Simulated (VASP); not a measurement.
# CoSiNi (I4mm) in VASP: single point with r2SCAN

Aim: the single point of CoSiNi with r2SCAN.

All numbers are computed with VASP 6.6.1; they aren't measurements. Logs are shortened: lines on timing, memory, paths and dates and some standing lists are left out, and cuts for length are marked.

**1. The cell of the first run**

The structure is tetragonal, space group I4mm (No. 107). The conventional cell has a = 2.715 Å, b = 2.715 Å, c = 8.813 Å, α = 90.00°, β = 90.00°, γ = 90.00°. Within 3.2 Å of Co (site symmetry 4mm) lie 5 Si at 2.32 to 3.11 Å and 5 Ni at 2.59 to 2.67 Å and 4 Co at 2.72 Å. Within 3.2 Å of Si (site symmetry 4mm) lie 5 Co at 2.32 to 3.11 Å and 5 Ni at 2.36 to 3.04 Å and 4 Si at 2.72 Å. Within 3.1 Å of Ni (site symmetry 4mm) lie 5 Si at 2.36 to 3.04 Å and 5 Co at 2.59 to 2.67 Å and 4 Ni at 2.72 Å.

**2. Single point, r2SCAN**

The input, POSCAR:

```
CoSiNi
1.0
   -1.3576691619      1.3576691619      4.4063740310
    1.3576691619     -1.3576691619      4.4063740310
    1.3576691619      1.3576691619     -4.4063740310
Co Si Ni
1 1 1
Direct
    0.5197269219      0.5197269219      0.0000000000
    0.1668553844      0.1668553844      0.0000000000
    0.8224571337      0.8224571337      0.0000000000
```

The input, INCAR.step1:

```
PREC = Accurate
ENCUT = 660
ISMEAR = 0
SIGMA = 0.1
LREAL = False
LASPH = True
NELM = 120
NBANDS = 18
GGA = PE
ALGO = Normal
EDIFF = 1E-5
LWAVE = True
LCHARG = False
GGA_COMPAT = False
```

The input, INCAR.step2:

```
PREC = Accurate
ENCUT = 660
EDIFF = 1E-6
ISMEAR = 0
SIGMA = 0.1
LREAL = False
LASPH = True
NELM = 120
ALGO = Normal
ISIF = 2
LWAVE = False
LCHARG = True
METAGGA = R2SCAN
LMIXTAU = True
LELF = True
LVHAR = True
NBANDS = 18
ISTART = 1
GGA_COMPAT = False
```

The input, KPOINTS:

```
Automatic mesh
0
Gamma
  24 24 24
```

Potentials or basis: VASP PAW PBE potentials, release 64 (Co, Si, Ni).

Started as:

```
$ cat potpaw_PBE.64/Co/POTCAR potpaw_PBE.64/Si/POTCAR potpaw_PBE.64/Ni/POTCAR > POTCAR
$ cp INCAR.step1 INCAR
$ mpirun -np 1 vasp_std > vasp.out
$ cp INCAR.step2 INCAR
$ mpirun -np 1 vasp_std > vasp.out
```

OUTCAR:

```text
PREC = Accurate
   ENCUT = 660
   EDIFF = 1E-6
   ISMEAR = 0
   LREAL = False
   LASPH = True
   NELM = 120
   ISIF = 2
   METAGGA = R2SCAN
   ISTART = 1

 ion  position               nearest neighbor table
   1  0.520  0.520  0.000-   2 2.32   2 2.32   2 2.32   2 2.32   3 2.59   3 2.59   3 2.59   3 2.59
                             3 2.67   2 3.11
   2  0.167  0.167  0.000-   1 2.32   1 2.32   1 2.32   1 2.32   3 2.36   3 2.36   3 2.36   3 2.36
                             3 3.04   1 3.11
   3  0.822  0.822  0.000-   2 2.36   2 2.36   2 2.36   2 2.36   1 2.59   1 2.59   1 2.59   1 2.59
                             1 2.67   2 3.04

  LATTYP: Found a body centered tetragonal cell.
 ALAT       =     2.7153383238
 C/A-ratio  =     3.2455432845

  Lattice vectors:

 A1 = (  -1.3576691619,   1.3576691619,   4.4063740310)
 A2 = (   1.3576691619,  -1.3576691619,   4.4063740310)
 A3 = (   1.3576691619,   1.3576691619,  -4.4063740310)

Analysis of symmetry for initial positions (statically):
=====================================================================
 Subroutine PRICEL returns:
 Original cell was already a primitive cell.

 Routine SETGRP: Setting up the symmetry group for a
 body centered tetragonal supercell.

 Subroutine GETGRP returns: Found  8 space group operations
 (whereof  8 operations were pure point group operations)
 out of a pool of 16 trial point group operations.

The static configuration has the point symmetry C_4v.

Analysis of symmetry for dynamics (positions and initial velocities):
=====================================================================
 Subroutine PRICEL returns:
 Original cell was already a primitive cell.

 Routine SETGRP: Setting up the symmetry group for a
 body centered tetragonal supercell.

 Subroutine GETGRP returns: Found  8 space group operations
 (whereof  8 operations were pure point group operations)
 out of a pool of 16 trial point group operations.

The dynamic configuration has the point symmetry C_4v.

 Subroutine INISYM returns: Found  8 space group operations
 (whereof  8 operations are pure point group operations),
 and found     1 'primitive' translations

----------------------------------------------------------------------------------------

                                     Primitive cell

  volume of cell :      32.4885

  direct lattice vectors                    reciprocal lattice vectors
    -1.357669162  1.357669162  4.406374031     0.000000000  0.368278233  0.113471983
     1.357669162 -1.357669162  4.406374031     0.368278233  0.000000000  0.113471983
     1.357669162  1.357669162 -4.406374031     0.368278233  0.368278233  0.000000000

  length of vectors
     4.806522985  4.806522985  4.806522985     0.385363138  0.385363138  0.520824072

  position of ions in fractional coordinates (direct lattice)
     0.519726922  0.519726922  0.000000000
     0.166855384  0.166855384  0.000000000
     0.822457134  0.822457134  0.000000000

  ion indices of the primitive-cell ions
   primitive index   ion index
                 1           1
                 2           2
                 3           3

----------------------------------------------------------------------------------------

 KPOINTS: Automatic mesh

Automatic generation of k-mesh.
 Grid dimensions read from file:
 generate k-points for:   24   24   24

 Generating k-lattice:

  Cartesian coordinates                     Fractional coordinates (reciprocal lattice)
     0.000000000  0.015344926  0.004727999     0.041666667 -0.000000000  0.000000000
     0.015344926  0.000000000  0.004727999    -0.000000000  0.041666667  0.000000000
     0.015344926  0.015344926  0.000000000     0.000000000  0.000000000  0.041666667

  Length of vectors
     0.016056797  0.016056797  0.021701003

  Shift w.r.t. Gamma in fractional coordinates (k-lattice)
     0.000000000  0.000000000  0.000000000

 Subroutine IBZKPT returns following result:
 ===========================================

 Found   1063 irreducible k-points:

 Following reciprocal coordinates:
            Coordinates               Weight
  0.000000  0.000000  0.000000      1.000000
  0.041667 -0.000000  0.000000      8.000000
  0.083333 -0.000000  0.000000      8.000000
  0.125000 -0.000000  0.000000      8.000000
  0.166667 -0.000000  0.000000      8.000000
  0.208333 -0.000000  0.000000      8.000000
[... 16 lines left out ...]
  0.416667  0.041667  0.000000     16.000000
  0.458333  0.041667  0.000000     16.000000
 [... further k-points ...]
   k-points           NKPTS =   1063   k-points in BZ     NKDIM =   1063   number of bands    NBANDS=     18
   number of dos      NEDOS =    301   number of ions     NIONS =      3
   total plane-waves  NPLWV =  64000
   dimension x,y,z NGX =    40 NGY =   40 NGZ =   40
   dimension x,y,z NGXF=    80 NGYF=   80 NGZF=   80
   ions per type =               1   1   1
   NGX,Y,Z   is equivalent  to a cutoff of  13.84, 13.84, 13.84 a.u.
   NGXF,Y,Z  is equivalent  to a cutoff of  27.67, 27.67, 27.67 a.u.
 SYSTEM =  unknown system
   PREC   = accura    normal or accurate (medium, high low for compatibility)
   ISTART =      1    job   : 0-new  1-cont  2-samecut
   ICHARG =      0    charge: 1-file 2-atom 10-const
   ISPIN  =      1    spin polarized calculation?
   LNONCOLLINEAR =      F non collinear calculations
   LSORBIT =      F    spin-orbit coupling
   LASPH  =      T    aspherical Exc in radial PAW
   ENCUT  =  660.0 eV  48.51 Ry    6.96 a.u.  10.07 10.07 10.07*2*pi/ulx,y,z
   NELM   =    120;   NELMIN=  2; NELMDL=  0     # of ELM steps
   EDIFF  = 0.1E-05   stopping-criterion for ELM
   LREAL  =      F    real-space projection
   EDIFFG = 0.1E-04   stopping-criterion for IOM
   NSW    =      0    number of steps for IOM
   IBRION =     -1    ionic relax: 0-MD 1-quasi-New 2-CG
   NFREE  =      0    steps in history (QN), initial steepest desc. (CG)
   ISIF   =      2    stress and relaxation
   ISYM   =      2    0-nonsym 1-usesym 2-fastsym
   POTIM  = 0.5000    time-step for ionic-motion
   TEBEG  =    0.0;   TEEND  =   0.0 temperature during run
   PSTRESS=    0.0 pullay stress
   NELECT =      23.0000    total number of electrons
   NUPDOWN=      -1.0000    fix difference up-down
   EMIN   =  10.00;   EMAX   =-10.00  energy-range for DOS
   EFERMI =   0.00;   METHOD = LEGACY
   ISMEAR =     0;   SIGMA  =   0.10  broadening in eV -4-tet -1-fermi 0-gaus
   EFERMI_NEDOS =   21; number of points for ismear=-14 and -15
   IALGO  =     38    algorithm
   IMIX   =      4    mixing-type and parameters
     AMIX     =   0.40;   BMIX     =  1.00
     AMIX_MAG =   1.60;   BMIX_MAG =  1.00
  volume/ion in A,a.u.               =      10.83        73.08
  Fermi-wavevector in a.u.,A,eV,Ry     =   1.459064  2.757231 28.965006  2.128868
  Thomas-Fermi vector in A             =   2.575675
   LORBIT       =      0    0 simple, 1 ext, 2 COOP (PROOUT), +10 PAW based schemes
   METAGGA = R2SCAN    functional components
   LHFCALC =     F    Hartree Fock is set to
   AEXX    =    0.0000 exact exchange contribution
   IVDW    =     0    specifies the selected vdW correction
   LEPSILON=     F    determine dielectric tensor
   LRPA    =     F    only Hartree local field effects (RPA)
 non-spin polarized calculation
 Gauss-broadening in eV      SIGMA  =   0.10
  energy-cutoff  :      660.00
  volume of cell :       32.49
 maximum number of plane-waves:      1278
   NGX = 21   NGY = 21   NGZ = 21

 number of electron      23.0000002 magnetization

 Free energy of the ion-electron system (eV)
  ---------------------------------------------------
  ext. energy  EPLUGINS =         0.00000000
  ---------------------------------------------------
  free energy    TOTEN  =       -34.75375524 eV

  energy without entropy =      -34.74461069  energy(sigma->0) =      -34.74918296

 E-fermi :  11.0710     XC(G=0): -14.0659

 val. band max:       11.0695720774   @ k =  -0.1667   0.2917   0.0833
 cond. band min:      11.0710857819   @ k =  -0.4167   0.0833   0.0417
 fundamental gap:      0.0015137045
 Fermi energy:        11.0710365094

 k-point     1 :       0.0000    0.0000    0.0000
  band No.  band energies     occupation
      1      -2.5744      2.00000
      2       4.7887      2.00000
      3       7.0688      2.00000
      4       7.8222      2.00000
      5       8.4134      2.00000
      6       9.2212      2.00000
[... 10 lines left out ...]
     17      22.7860      0.00000
     18      22.7861      0.00000

 k-point     2 :       0.0417   -0.0000    0.0000
  band No.  band energies     occupation
      1      -2.5364      2.00000
      2       4.8056      2.00000
      3       7.0863      2.00000
      4       7.8246      2.00000
      5       8.3742      2.00000
      6       9.2026      2.00000
[... 10 lines left out ...]
     17      22.4271      0.00000
     18      22.8608      0.00000

 k-point     3 :       0.0833   -0.0000    0.0000
  band No.  band energies     occupation
      1      -2.4224      2.00000
      2       4.8566      2.00000
      3       7.1328      2.00000
      4       7.8251      2.00000
      5       8.2645      2.00000
      6       9.1691      2.00000
[... 10 lines left out ...]
     17      21.5692      0.00000
     18      23.0807      0.00000

 k-point     4 :       0.1250   -0.0000    0.0000
  band No.  band energies     occupation
      1      -2.2338      2.00000
      2       4.9422      2.00000
      3       7.1846      2.00000
      4       7.7925      2.00000
      5       8.1352      2.00000
      6       9.1317      2.00000
[... 375 lines left out ...]
      4       7.8304      2.00000
      5       8.3181      2.00000
      6       8.7922      2.00000
[... 10 lines left out ...]
     17      21.7397      0.00000
     18      23.7538      0.00000

 k-point    23 :       0.4167    0.0417    0.0000
  band No.  band energies     occupation
      1       0.9150      2.00000
      2       4.0148      2.00000
      3       6.6384      2.00000
      4       7.7862      2.00000
      5       8.3522      2.00000
      6       8.7744      2.00000
[... 10 lines left out ...]
     17      20.8929      0.00000
     18      23.5760      0.00000

 k-point    24 :       0.4583    0.0417    0.0000
  band No.  band energies     occupation
      1       1.4479      2.00000
      2       3.4400      2.00000
      3       6.9069      2.00000
      4       7.6950      2.00000
      5       8.3719      2.00000
      6       8.7747      2.00000
[... 10 lines left out ...]
     17      20.5453      0.00000
     18      23.5527      0.00000

 [... further k-points ...]

------------------------ aborting loop because EDIFF is reached ----------------------------------------

  FORCE on cell =-STRESS in cart. coord.  units (eV):
  Direction    XX          YY          ZZ          XY          YZ          ZX
  --------------------------------------------------------------------------------------
  -------------------------------------------------------------------------------------
  Total       -1.4979203     -1.4979203     -1.5326307      0.0000000      0.0000000      0.0000000
  in kB      -73.8703290    -73.8703290    -75.5820807      0.0000000      0.0000000      0.0000000
  external PRESSURE =     -74.4409129 kB  Pullay stress =       0.0000000 kB

 VOLUME and BASIS-vectors are now :
 -----------------------------------------------------------------------------
  energy-cutoff  :      660.00
  volume of cell :       32.49
      direct lattice vectors                 reciprocal lattice vectors
    -1.357669162  1.357669162  4.406374031     0.000000000  0.368278233  0.113471983
     1.357669162 -1.357669162  4.406374031     0.368278233  0.000000000  0.113471983
     1.357669162  1.357669162 -4.406374031     0.368278233  0.368278233  0.000000000

 POSITION                                       TOTAL-FORCE (eV/Angst)
 -----------------------------------------------------------------------------------
      0.00000      0.00000      4.58022         0.000000      0.000000      0.038903
      0.00000      0.00000      1.47045        -0.000000     -0.000000      0.029616
      0.00000      0.00000      7.24811         0.000000      0.000000     -0.068519
 -----------------------------------------------------------------------------------
    total drift:                                0.000001      0.000001      0.001080

  FREE ENERGIE OF THE ION-ELECTRON SYSTEM (eV)
  ---------------------------------------------------
  free  energy   TOTEN  =       -34.7537552385 eV

  energy  without entropy=      -34.7446106909  energy(sigma->0) =      -34.74918296
```

Run time: 2.3 h. Hardware: 1 thread of Intel Xeon 8259CL, shared host; peak memory 1.1 GiB.

What came out:

| Item | Value |
| --- | --- |
| Free energy | -34.7538 eV |
| Pressure | -7.4 GPa |
| Largest force | 0.069 eV/Å |
| Band gap on the k mesh | zero (an odd number of electrons rules out a gap without spin polarisation) |

Forces in eV/Å, atoms in the order of the input:
```
Co   0.000  0.000  0.039
Si   0.000  0.000  0.030
Ni   0.000  0.000 -0.069
```

Caveat: the cell stands under tension; the PAW data sets were made with another functional, which shifts forces and pressure a little; the run has no spin polarisation. Spin polarisation is off, so any magnetic state and its effect on volume and gap are missing.
